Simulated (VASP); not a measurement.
# MoSeS in VASP: relaxation of cell and atoms with r2SCAN+rVV10

Aim: the relaxation of cell and atoms of MoSeS with r2SCAN+rVV10.

Program: VASP 6.6.1. These are calculated values, not measurements. Logs are shortened: lines on timing, memory, paths and dates and some standing lists are left out, and cuts for length are marked.

## Step 1: Starting point

The cell holds a slab with vacuum, 3 atoms: a = 3.239 Å, b = 3.239 Å, c = 21.229 Å, α = 90.00°, β = 90.00°, γ = 120.00°.

The cell was built by a generator and needn't be a form met in nature.

## Step 2: Relaxation of cell and atoms, r2SCAN+rVV10, collinear spin, ferromagnetic start

Contents of INCAR:

```
SYSTEM = MoSeS
PREC = Accurate
ENCUT = 600
EDIFF = 1E-7
ISMEAR = 0
SIGMA = 0.03
LREAL = .False.
LASPH = .True.
NELM = 120
ALGO = Normal
ISIF = 3
LWAVE = .False.
LCHARG = .False.
ISPIN = 2
MAGMOM = 1 0 0
LORBIT = 11
LMAXMIX = 4
METAGGA = R2SCAN
LMIXTAU = .True.
LUSE_VDW = .True.
IVDW_NL = 2
BPARAM = 11.95
CPARAM = 0.0093
IBRION = 2
NSW = 90
EDIFFG = -0.005
AMIX = 0.2
BMIX = 1E-4
AMIX_MAG = 0.8
BMIX_MAG = 1E-4
LATTICE_CONSTRAINTS = .TRUE. .TRUE. .FALSE.
KPAR = 2
```

Contents of KPOINTS:

```
regular mesh
0
Gamma
  12 12 1
  0 0 0
```

Contents of POSCAR:

```
MoSeS                                   
1.0
    3.2389577359      0.0000000000      0.0000000000
   -1.6194788679      2.8050196810      0.0000000000
    0.0000000000      0.0000000000     21.2290008000
  Mo              S               Se            
     1     1     1
Direct
     0.0000000000000000    0.0000000000000000    0.5026813282875012
     0.3333333300000021    0.6666666699999979    0.5744000357902482
     0.3333333300000021    0.6666666699999979    0.4229186359222504
```

Potentials or basis: VASP PAW PBE potentials, release 64 (Mo_sv, S, Se).

Started as:

```console
$ cat potpaw_PBE.64/Mo_sv/POTCAR potpaw_PBE.64/S/POTCAR potpaw_PBE.64/Se/POTCAR > POTCAR
$ mpirun -np 2 vasp_std > vasp.out
```

OUTCAR:

```text
SYSTEM = MoSeS
   PREC = Accurate
   ENCUT = 600
   EDIFF = 1E-7
   ISMEAR = 0
   LREAL = .False.
   LASPH = .True.
   NELM = 120
   ISIF = 3
   ISPIN = 2
   LORBIT = 11
   METAGGA = R2SCAN
   IVDW_NL = 2
   BPARAM = 11.95
   IBRION = 2
   NSW = 90
   EDIFFG = -0.005
   AMIX = 0.2
   AMIX_MAG = 0.8

 ion  position               nearest neighbor table
   1  0.000  0.000  0.503-   2 2.41   2 2.41   2 2.41   3 2.52   3 2.52   3 2.52
   2  0.333  0.667  0.574-   1 2.41   1 2.41   1 2.41
   3  0.333  0.667  0.423-   1 2.52   1 2.52   1 2.52

  LATTYP: Found a hexagonal cell.
 ALAT       =     3.2389577359
 C/A-ratio  =     6.5542691603

  Lattice vectors:

 A1 = (   3.2389577359,   0.0000000000,   0.0000000000)
 A2 = (  -1.6194788679,   2.8050196810,   0.0000000000)
 A3 = (   0.0000000000,   0.0000000000,  21.2290008000)

Analysis of symmetry for initial positions (statically):
=====================================================================
 Subroutine PRICEL returns:
 Original cell was already a primitive cell.

 Routine SETGRP: Setting up the symmetry group for a
 hexagonal supercell.

 Subroutine GETGRP returns: Found  6 space group operations
 (whereof  6 operations were pure point group operations)
 out of a pool of 24 trial point group operations.

The static configuration has the point symmetry C_3v.

Analysis of symmetry for dynamics (positions and initial velocities):
=====================================================================
 Subroutine PRICEL returns:
 Original cell was already a primitive cell.

 Routine SETGRP: Setting up the symmetry group for a
 hexagonal supercell.

 Subroutine GETGRP returns: Found  6 space group operations
 (whereof  6 operations were pure point group operations)
 out of a pool of 24 trial point group operations.

The dynamic configuration has the point symmetry C_3v.

Analysis of structural, dynamic, and magnetic symmetry:
=====================================================================
 Subroutine PRICEL returns:
 Original cell was already a primitive cell.

 Routine SETGRP: Setting up the symmetry group for a
 hexagonal supercell.

 Subroutine GETGRP returns: Found  6 space group operations
 (whereof  6 operations were pure point group operations)
 out of a pool of 24 trial point group operations.

The overall configuration has the point symmetry C_3v.

 Subroutine INISYM returns: Found  6 space group operations
 (whereof  6 operations are pure point group operations),
 and found     1 'primitive' translations

----------------------------------------------------------------------------------------

                                     Primitive cell

  volume of cell :     192.8727

  direct lattice vectors                    reciprocal lattice vectors
     3.238957736  0.000000000  0.000000000     0.308741293  0.178251869  0.000000000
    -1.619478868  2.805019681  0.000000000     0.000000000  0.356503737  0.000000000
     0.000000000  0.000000000 21.229000800     0.000000000  0.000000000  0.047105373

  length of vectors
     3.238957736  3.238957736 21.229000800     0.356503737  0.356503737  0.047105373

  position of ions in fractional coordinates (direct lattice)
     0.000000000  0.000000000  0.502681328
     0.333333330  0.666666670  0.574400036
     0.333333330  0.666666670  0.422918636

  ion indices of the primitive-cell ions
   primitive index   ion index
                 1           1
                 2           2
                 3           3

----------------------------------------------------------------------------------------

 KPOINTS: regular mesh

Automatic generation of k-mesh.
 Grid dimensions read from file:
 generate k-points for:   12   12    1

 Generating k-lattice:

  Cartesian coordinates                     Fractional coordinates (reciprocal lattice)
     0.025728441  0.014854322  0.000000000     0.083333333 -0.000000000  0.000000000
     0.000000000  0.029708645  0.000000000     0.000000000  0.083333333  0.000000000
     0.000000000  0.000000000  0.047105373     0.000000000  0.000000000  1.000000000

  Length of vectors
     0.029708645  0.029708645  0.047105373

  Shift w.r.t. Gamma in fractional coordinates (k-lattice)
     0.000000000  0.000000000  0.000000000

 Subroutine IBZKPT returns following result:
 ===========================================

 Found     19 irreducible k-points:

 Following reciprocal coordinates:
            Coordinates               Weight
  0.000000  0.000000  0.000000      1.000000
  0.083333  0.000000  0.000000      6.000000
  0.166667 -0.000000  0.000000      6.000000
  0.250000  0.000000  0.000000      6.000000
  0.333333  0.000000  0.000000      6.000000
  0.416667 -0.000000  0.000000      6.000000
[... 11 lines left out ...]
  0.333333  0.250000  0.000000     12.000000
  0.333333  0.333333  0.000000      2.000000
   k-points           NKPTS =     19   k-points in BZ     NKDIM =     19   number of bands    NBANDS=     18
   number of dos      NEDOS =    301   number of ions     NIONS =      3
   total plane-waves  NPLWV = 141120
   dimension x,y,z NGX =    28 NGY =   28 NGZ =  180
   dimension x,y,z NGXF=    56 NGYF=   56 NGZF=  360
   ions per type =               1   1   1
   NGX,Y,Z   is equivalent  to a cutoff of  14.37, 14.37, 14.10 a.u.
   NGXF,Y,Z  is equivalent  to a cutoff of  28.74, 28.74, 28.19 a.u.
 SYSTEM =  MoSeS
   PREC   = accura    normal or accurate (medium, high low for compatibility)
   ISTART =      0    job   : 0-new  1-cont  2-samecut
   ICHARG =      2    charge: 1-file 2-atom 10-const
   ISPIN  =      2    spin polarized calculation?
   LNONCOLLINEAR =      F non collinear calculations
   LSORBIT =      F    spin-orbit coupling
   LASPH  =      T    aspherical Exc in radial PAW
   ENCUT  =  600.0 eV  44.10 Ry    6.64 a.u.   6.47  6.47 42.40*2*pi/ulx,y,z
   NELM   =    120;   NELMIN=  2; NELMDL= -5     # of ELM steps
   EDIFF  = 0.1E-06   stopping-criterion for ELM
   LREAL  =      F    real-space projection
   EDIFFG = -.5E-02   stopping-criterion for IOM
   NSW    =     90    number of steps for IOM
   IBRION =      2    ionic relax: 0-MD 1-quasi-New 2-CG
   NFREE  =      1    steps in history (QN), initial steepest desc. (CG)
   ISIF   =      3    stress and relaxation
   ISYM   =      2    0-nonsym 1-usesym 2-fastsym
   POTIM  = 0.5000    time-step for ionic-motion
   TEBEG  =    0.0;   TEEND  =   0.0 temperature during run
   PSTRESS=    0.0 pullay stress
   NELECT =      26.0000    total number of electrons
   NUPDOWN=      -1.0000    fix difference up-down
   EMIN   =  10.00;   EMAX   =-10.00  energy-range for DOS
   EFERMI =   0.00;   METHOD = LEGACY
   ISMEAR =     0;   SIGMA  =   0.03  broadening in eV -4-tet -1-fermi 0-gaus
   EFERMI_NEDOS =   21; number of points for ismear=-14 and -15
   IALGO  =     38    algorithm
   IMIX   =      4    mixing-type and parameters
     AMIX     =   0.20;   BMIX     =  0.00
     AMIX_MAG =   0.80;   BMIX_MAG =  0.00
  volume/ion in A,a.u.               =      64.29       433.86
  Fermi-wavevector in a.u.,A,eV,Ry     =   0.839413  1.586261  9.586858  0.704614
  Thomas-Fermi vector in A             =   1.953627
   LORBIT       =     11    0 simple, 1 ext, 2 COOP (PROOUT), +10 PAW based schemes
   METAGGA = R2SCAN    functional components
   LHFCALC =     F    Hartree Fock is set to
   AEXX    =    0.0000 exact exchange contribution
   IVDW_NL    =     2    kernel type
   BPARAM     =11.9500
   IVDW    =     0    specifies the selected vdW correction
   LEPSILON=     F    determine dielectric tensor
   LRPA    =     F    only Hartree local field effects (RPA)
 conjugate gradient relaxation of ions
 spin polarized calculation
 Gauss-broadening in eV      SIGMA  =   0.03
  energy-cutoff  :      600.00
  volume of cell :      192.87
 maximum number of plane-waves:      6481
 NGX is ok and might be reduce to    28
   NGX = 13   NGY = 13   NGZ = 85

--------------------------------------- Ionic step        1  -------------------------------------------

 number of electron      26.0000000 magnetization      -0.0000201

 number of electron      26.0000000 magnetization       0.0000194

 Free energy of the ion-electron system (eV)
  ---------------------------------------------------
  ext. energy  EPLUGINS =         0.00000000
  ---------------------------------------------------
  free energy    TOTEN  =       -50.25416650 eV

  energy without entropy =      -50.25416650  energy(sigma->0) =      -50.25416650

------------------------ aborting loop because EDIFF is reached ----------------------------------------

  FORCE on cell =-STRESS in cart. coord.  units (eV):
  Direction    XX          YY          ZZ          XY          YZ          ZX
  --------------------------------------------------------------------------------------
  -------------------------------------------------------------------------------------
  Total        0.0300840      0.0300840     -0.0072227      0.0000000     -0.0000000      0.0000000
  in kB        0.2499052      0.2499052     -0.0599987      0.0000000     -0.0000000      0.0000000
  external PRESSURE =       0.1466039 kB  Pullay stress =       0.0000000 kB
[... 63 lines left out ...]
--------------------------------------- Ionic step        3  -------------------------------------------

 number of electron      26.0000001 magnetization      -0.0000000

 number of electron      26.0000001 magnetization       0.0000000

 Free energy of the ion-electron system (eV)
  ---------------------------------------------------
  ext. energy  EPLUGINS =         0.00000000
  ---------------------------------------------------
  free energy    TOTEN  =       -50.25417318 eV

  energy without entropy =      -50.25417318  energy(sigma->0) =      -50.25417318

 E-fermi :  -2.0970     XC(G=0):  -3.7356

 val. band max:       -2.2841578562   @ k =   0.0000   0.0000   0.0000
 cond. band min:      -0.6151052906   @ k =   0.3333   0.3333   0.0000
 fundamental gap:      1.6690525656
 Fermi energy:        -2.0969745032

 spin component 1

 k-point     1 :       0.0000    0.0000    0.0000
  band No.  band energies     occupation
      1     -65.0505      1.00000
      2     -38.4755      1.00000
      3     -38.2777      1.00000
      4     -38.2777      1.00000
      5     -17.1687      1.00000
      6     -15.8118      1.00000
[... 10 lines left out ...]
     17       1.0420      0.00000
     18       3.1402      0.00000
[... 360 lines left out ...]
      1     -65.0132      1.00000
      2     -38.5304      1.00000
      3     -38.4903      1.00000
      4     -38.3958      1.00000
      5     -14.9452      1.00000
      6     -14.7959      1.00000
[... 10 lines left out ...]
     17       2.6782      0.00000
     18       5.0319      0.00000
 Fermi energy:        -2.0969745032

 spin component 2

 k-point     1 :       0.0000    0.0000    0.0000
  band No.  band energies     occupation
      1     -65.0505      1.00000
      2     -38.4755      1.00000
      3     -38.2777      1.00000
      4     -38.2777      1.00000
      5     -17.1687      1.00000
      6     -15.8118      1.00000
[... 10 lines left out ...]
     17       1.0420      0.00000
     18       3.1402      0.00000
[... 406 lines left out ...]
  FREE ENERGIE OF THE ION-ELECTRON SYSTEM (eV)
  ---------------------------------------------------
  free  energy   TOTEN  =       -50.2541731825 eV

  energy  without entropy=      -50.2541731825  energy(sigma->0) =      -50.25417318

 reached required accuracy - stopping structural energy minimisation

 total charge

# of ion       s       p       d       tot
------------------------------------------
    1        2.274   6.203   3.902  12.380
    2        1.351   2.361   0.000   3.712
    3        1.478   2.382   0.065   3.926
--------------------------------------------------
tot          5.103  10.947   3.968  20.018

 magnetization (x)

# of ion       s       p       d       tot
------------------------------------------
    1        0.000   0.000   0.000   0.000
    2       -0.000  -0.000   0.000  -0.000
    3        0.000  -0.000  -0.000  -0.000
--------------------------------------------------
tot          0.000  -0.000   0.000  -0.000
```

Wall time 18 min (2 MPI ranks of Intel Xeon Platinum 8488C (Sapphire Rapids), shared host); peak memory 1.1 GiB.

What came out:

```
Free energy                                           : -50.2542 eV
Relaxed volume                                        : 64.32 Å³/atom
Relaxed cell                                          : a = 3.240 Å, b = 3.240 Å, c = 21.229 Å, α = 90.00°, β = 90.00°, γ = 120.00°
Space group after relaxing (to 0.05 Å)                : P3m1 (No. 156)
Energy gained by relaxing                             : 0.0 meV/atom
Ionic steps                                           : 3
Band gap on the k mesh                                : 1.67 eV, indirect (least direct gap 1.69 eV)
Net moment                                            : 0.00 μB per cell
Valence electrons inside the program's atomic spheres : Mo 12.38; S 3.71; Se 3.93
```

Forces on the atoms (eV/Å):
```
Mo   0.000  0.000  0.000
S    0.000  0.000 -0.002
Se   0.000  0.000  0.002
```

Final structure:
```yaml
crystal:
  lattice:
    - [3.23966, 0.00000, 0.00000]
    - [-1.61983, 2.80563, 0.00000]
    - [0.00000, 0.00000, 21.22900]
  atoms:
    - { symbol: Mo, position: [0.00000, 0.00000, 0.50268] }
    - { symbol: S, position: [0.33333, 0.66667, 0.57440] }
    - { symbol: Se, position: [0.33333, 0.66667, 0.42291] }
```

Caveat: the PAW data sets were made with another functional, which shifts forces and pressure a little.
